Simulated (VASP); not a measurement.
# MgH₂SO: constrained RPA: how the levels kept from screening move one pair's Coulomb integrals

MgH₂SO, molecule in box, 5 atoms in the cell. PBE, constrained RPA for the effective Coulomb interaction; PAW potentials O_GW, Mg_GW, S_GW, H_GW (PBE set).

Room added around the molecule (Å): 8; Target states: HOMO and LUMO; Empty bands asked for: 393; Cutoff of the response function (eV): 80.

## Input

INCAR.step1:
```
SYSTEM = MgH2SO
ENCUT = 420
PREC = Accurate
ISMEAR = -1
SIGMA = 0.02
LASPH = .TRUE.
EDIFF = 1E-7
GGA = PE
ALGO = Normal
NELM = 150
LWAVE = .TRUE.
LCHARG = .FALSE.
```

INCAR.step2, as INCAR.step1 but for:
```
- NELM = 150
+ NELM = 40
+ NELMIN = 12
+ NBANDS = 401
+ LOPTICS = .TRUE.
```

INCAR.step3:
```
SYSTEM = MgH2SO
ENCUT = 420
PREC = Accurate
ISMEAR = -1
SIGMA = 0.02
LASPH = .TRUE.
GGA = PE
ALGO = CRPA
NBANDS = 404
ENCUTGW = 80
PRECFOCK = Fast
LOCALIZED_BASIS = BLOCH
LWAVE = .FALSE.
LCHARG = .FALSE.
NTARGET_STATES = 8 9
```

INCAR.step4, as INCAR.step3 but for:
```
+ NCRPA_BANDS = 8 9
```

INCAR.step5 to INCAR.step6 change the same tag again: NCRPA_BANDS = 7 8 9 10, 6 7 8 9 10 11.

KPOINTS:
```
k-points
0
Gamma
  1 1 1
```

POSCAR:
```
MgH2SO
1.0
   11.7300000000      0.0000000000      0.0000000000
    0.0000000000     11.9100000000      0.0000000000
    0.0000000000      0.0000000000      9.3500000000
O Mg S H
1 1 1 2
Direct
    0.3795908000      0.4052980700      0.5612139100
    0.4661807400      0.5161628900      0.5015882400
    0.5751918100      0.6641141900      0.4277700500
    0.3411935200      0.3358858100      0.5722299500
    0.6588064800      0.6398992500      0.5212459900
```

Commands (each step's output is kept before the next begins):
```
cat potpaw_PBE.64/O_GW/POTCAR potpaw_PBE.64/Mg_GW/POTCAR potpaw_PBE.64/S_GW/POTCAR potpaw_PBE.64/H_GW/POTCAR > POTCAR
cp INCAR.step1 INCAR
mpirun -np 4 vasp_std > vasp.out
cp INCAR.step2 INCAR
mpirun -np 4 vasp_std > vasp.out
cp INCAR.step3 INCAR
mpirun -np 4 vasp_std > vasp.out
rm WFULL*.tmp
cp INCAR.step4 INCAR
mpirun -np 4 vasp_std > vasp.out
rm WFULL*.tmp
cp INCAR.step5 INCAR
mpirun -np 4 vasp_std > vasp.out
rm WFULL*.tmp
cp INCAR.step6 INCAR
mpirun -np 4 vasp_std > vasp.out
```

## Result

- Smallest screened Coulomb mean in the table (eV): 5.95
- Largest (eV): 5.98

The same integrals with different levels kept from screening:

| Transitions left out of the screening | Number of target states | Screened Coulomb mean (eV) | Screened exchange between states (eV) | Bare exchange between states (eV) |
|---|---|---|---|---|
| nothing | 2 | 5.95 | 0.10 | 0.14 |
| HOMO and LUMO (bands 8 to 9) | 2 | 5.96 | 0.11 | 0.14 |
| HOMO-1 to LUMO+1 (bands 7 to 10) | 2 | 5.97 | 0.11 | 0.14 |
| HOMO-2 to LUMO+2 (bands 6 to 11) | 2 | 5.98 | 0.11 | 0.14 |

Target levels:

| Band | Energy (eV) | Occupation |
|---|---|---|
| 8 | -5.67 | 1.00 |
| 9 | -1.74 | 0.00 |

VASP 6.6.1 took 286 s on 4 cores (Intel Xeon Platinum 8488C (Sapphire Rapids)), a shared host.
